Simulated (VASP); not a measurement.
Computed with PBE GGA, VASP's PBE PAW potentials (set 64) (plane waves; VASP 6.6.1).

VASP input:

### INCAR
```
# general
SYSTEM  = HgSe
PREC    = Accurate
ENCUT   = 350
LREAL   = F
LASPH   = T   # aspherical one-centre terms

# electronic loop
EDIFF   = 1E-6
NELM    = 100   # most electronic steps
ALGO    = Normal
LMAXMIX = 6   # l cut-off of mixed one-centre charges

# smearing
ISMEAR  = 0
SIGMA   = 0.05

# functional
GGA     = PE

# ions
IBRION  = 2   # conjugate gradients
NSW     = 60   # most ionic steps
ISIF    = 3
EDIFFG  = -0.01

# output
LWAVE   = F
LCHARG  = F
```

**POSCAR**
```
HgSe
1
    0.0000000000     3.0400000000     3.0400000000
    3.0400000000     0.0000000000     3.0400000000
    3.0400000000     3.0400000000     0.0000000000
Hg Se
1 1
Direct
  0.0000000000   0.0000000000   0.0000000000
  0.2500000000   0.2500000000   0.2500000000
```

### KPOINTS
```
Regular mesh
0
Gamma
7 7 7
```

POTCAR, in this order: Hg Se (PBE.64 set). Program: vasp_std.

Energy and stress use the plane-wave basis of the starting cell. Unless said otherwise, spin-orbit coupling is left out, though it shifts the bands of the heavy elements here.

Estimate the energy per atom (σ→0), volume per atom, band gap (on the k-mesh).

```yaml
energy per atom (σ→0): -2.036 eV/atom
band gap (on the k-mesh): none (metal, semimetal or under 0.01 eV)
volume_per_atom: 30.56 Å^3/atom
```

File OSZICAR:
```
...
DAV:   3    -0.407376836970E+01    0.15613E-01   -0.52187E-02   530   0.227E+00    0.946E-01
DAV:   4    -0.407256900881E+01    0.11994E-02   -0.39837E-03   545   0.654E-01    0.885E-02
DAV:   5    -0.407242508345E+01    0.14393E-03   -0.11555E-03   545   0.505E-01    0.117E-01
DAV:   6    -0.407243720995E+01   -0.12127E-04   -0.14981E-04   560   0.156E-01    0.168E-02
DAV:   7    -0.407243834990E+01   -0.11399E-05   -0.19915E-06   471   0.186E-02    0.125E-02
DAV:   8    -0.407244124922E+01   -0.28993E-05   -0.35886E-06   550   0.134E-02    0.233E-03
DAV:   9    -0.407244127624E+01   -0.27022E-07   -0.55146E-08   325   0.171E-03
   3 F= -.40724413E+01 E0= -.40723288E+01  d E =-.665516E-01
```

The compound is HgSe in the zinc blende structure. This run relaxes it. Symmetry was kept, so distortions that lower it aren't found.
